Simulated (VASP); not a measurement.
OSZICAR of a VASP run on CdI2 (1T layered):

**OSZICAR**
```
       N       E                     dE             d eps       ncg     rms          rms(c)
DAV:   1     0.161541652892E+03    0.16154E+03   -0.11528E+04   578   0.130E+03
DAV:   2     0.310117558085E+01   -0.15844E+03   -0.15399E+03   720   0.275E+02
DAV:   3    -0.574007498911E+01   -0.88413E+01   -0.88246E+01   679   0.670E+01
DAV:   4    -0.588071168374E+01   -0.14064E+00   -0.14062E+00   913   0.775E+00
DAV:   5    -0.588133566071E+01   -0.62398E-03   -0.62397E-03   742   0.470E-01    0.588E+00
DAV:   6    -0.554741013621E+01    0.33393E+00   -0.73767E-01   598   0.865E+00    0.500E+00
DAV:   7    -0.552066981654E+01    0.26740E-01   -0.21945E-01   670   0.301E+00    0.219E+00
DAV:   8    -0.552053667528E+01    0.13314E-03   -0.25810E-02   642   0.191E+00    0.381E-01
DAV:   9    -0.552045939617E+01    0.77279E-04   -0.31045E-03   699   0.620E-01    0.109E-01
DAV:  10    -0.552047307021E+01   -0.13674E-04   -0.36110E-04   639   0.204E-01    0.380E-02
DAV:  11    -0.552048782199E+01   -0.14752E-04   -0.36031E-05   682   0.510E-02    0.176E-02
DAV:  12    -0.552048788811E+01   -0.66118E-07   -0.20798E-06   785   0.109E-02    0.116E-02
DAV:  13    -0.552048741516E+01    0.47295E-06   -0.19345E-06   679   0.118E-02    0.169E-03
DAV:  14    -0.552048737315E+01    0.42009E-07   -0.18628E-07   493   0.446E-03
   1 F= -.62023682E+01 E0= -.62023682E+01  d E =-.620237E+01
       N       E                     dE             d eps       ncg     rms          rms(c)
DAV:   1    -0.552247712258E+01   -0.19897E-02   -0.89367E-02   580   0.152E+00    0.158E-01
DAV:   2    -0.552271746589E+01   -0.24034E-03   -0.32164E-03   660   0.323E-01    0.555E-02
DAV:   3    -0.552269340083E+01    0.24065E-04   -0.50342E-05   704   0.528E-02    0.390E-02
DAV:   4    -0.552268367918E+01    0.97216E-05   -0.29634E-05   647   0.392E-02    0.133E-02
DAV:   5    -0.552268443572E+01   -0.75653E-06   -0.41950E-06   638   0.150E-02    0.499E-03
DAV:   6    -0.552268448224E+01   -0.46522E-07   -0.95681E-08   453   0.281E-03
   2 F= -.62042348E+01 E0= -.62042348E+01  d E =-.186667E-02
       N       E                     dE             d eps       ncg     rms          rms(c)
DAV:   1    -0.552501037753E+01   -0.23259E-02   -0.65202E-01   578   0.411E+00    0.431E-01
DAV:   2    -0.552677285764E+01   -0.17625E-02   -0.23553E-02   658   0.873E-01    0.149E-01
DAV:   3    -0.552659276568E+01    0.18009E-03   -0.36772E-04   705   0.144E-01    0.104E-01
DAV:   4    -0.552651398870E+01    0.78777E-04   -0.22059E-04   654   0.108E-01    0.349E-02
DAV:   5    -0.552651687774E+01   -0.28890E-05   -0.31306E-05   628   0.412E-02    0.134E-02
DAV:   6    -0.552651701858E+01   -0.14084E-06   -0.75497E-07   746   0.754E-03    0.768E-03
DAV:   7    -0.552651706512E+01   -0.46544E-07   -0.39310E-07   618   0.392E-03
   3 F= -.62069761E+01 E0= -.62069761E+01  d E =-.460789E-02
       N       E                     dE             d eps       ncg     rms          rms(c)
DAV:   1    -0.552692389641E+01   -0.40688E-03   -0.62330E-02   578   0.127E+00    0.133E-01
DAV:   2    -0.552709184434E+01   -0.16795E-03   -0.22468E-03   660   0.270E-01    0.469E-02
DAV:   3    -0.552707500064E+01    0.16844E-04   -0.35811E-05   713   0.444E-02    0.328E-02
DAV:   4    -0.552706849541E+01    0.65052E-05   -0.21370E-05   651   0.331E-02    0.110E-02
DAV:   5    -0.552706914451E+01   -0.64910E-06   -0.29831E-06   630   0.126E-02    0.424E-03
DAV:   6    -0.552706918247E+01   -0.37963E-07   -0.67628E-08   421   0.235E-03
   4 F= -.62071333E+01 E0= -.62071333E+01  d E =-.476511E-02
       N       E                     dE             d eps       ncg     rms          rms(c)
DAV:   1    -0.552914959741E+01   -0.20805E-02   -0.13269E-01   578   0.258E+00    0.266E-01
DAV:   2    -0.552785934590E+01    0.12903E-02   -0.22834E-03   598   0.418E-01    0.136E-01
DAV:   3    -0.552729795924E+01    0.56139E-03   -0.64891E-04   663   0.203E-01    0.636E-02
DAV:   4    -0.552723108804E+01    0.66871E-04   -0.17556E-04   679   0.105E-01    0.186E-02
DAV:   5    -0.552723334667E+01   -0.22586E-05   -0.11084E-05   680   0.289E-02    0.820E-03
DAV:   6    -0.552723388381E+01   -0.53714E-06   -0.70019E-07   666   0.520E-03    0.294E-03
DAV:   7    -0.552723405309E+01   -0.16928E-06   -0.18506E-07   523   0.319E-03    0.112E-03
DAV:   8    -0.552723408212E+01   -0.29028E-07   -0.42567E-08   377   0.133E-03
   5 F= -.62076133E+01 E0= -.62076133E+01  d E =-.480005E-03
       N       E                     dE             d eps       ncg     rms          rms(c)
DAV:   1    -0.552882360803E+01   -0.15896E-02   -0.11583E-01   578   0.241E+00    0.248E-01
DAV:   2    -0.552769643265E+01    0.11272E-02   -0.19877E-03   598   0.391E-01    0.127E-01
DAV:   3    -0.552720541093E+01    0.49102E-03   -0.56843E-04   663   0.190E-01    0.593E-02
DAV:   4    -0.552714702742E+01    0.58384E-04   -0.15341E-04   687   0.977E-02    0.174E-02
DAV:   5    -0.552714898557E+01   -0.19581E-05   -0.95502E-06   670   0.269E-02    0.764E-03
DAV:   6    -0.552714945334E+01   -0.46777E-06   -0.61297E-07   674   0.487E-03    0.275E-03
DAV:   7    -0.552714960171E+01   -0.14837E-06   -0.16454E-07   519   0.300E-03    0.105E-03
DAV:   8    -0.552714962752E+01   -0.25814E-07   -0.36369E-08   335   0.125E-03
   6 F= -.62077960E+01 E0= -.62077960E+01  d E =-.662757E-03
```

Question: Which electronic solver shows in the log?

Answer: It is blocked Davidson (ALGO = Normal, or the opening steps of other solvers). The INCAR had ALGO = Normal.

Question: Can the final energy be trusted as converged?

Answer: The run converged. It stopped with EDIFF = 1E-7, NELM = 100, NSW = 30 and EDIFFG = -0.01 after 6 ionic steps (PBE GGA with D3 dispersion (zero damping), plane waves, VASP's PBE PAW potentials (set 64)).

The compound is CdI2 in the 1T layered structure. This cell is one point of a volume scan, at 1.03 of the reference volume. Symmetry was kept, so distortions that lower it aren't found.
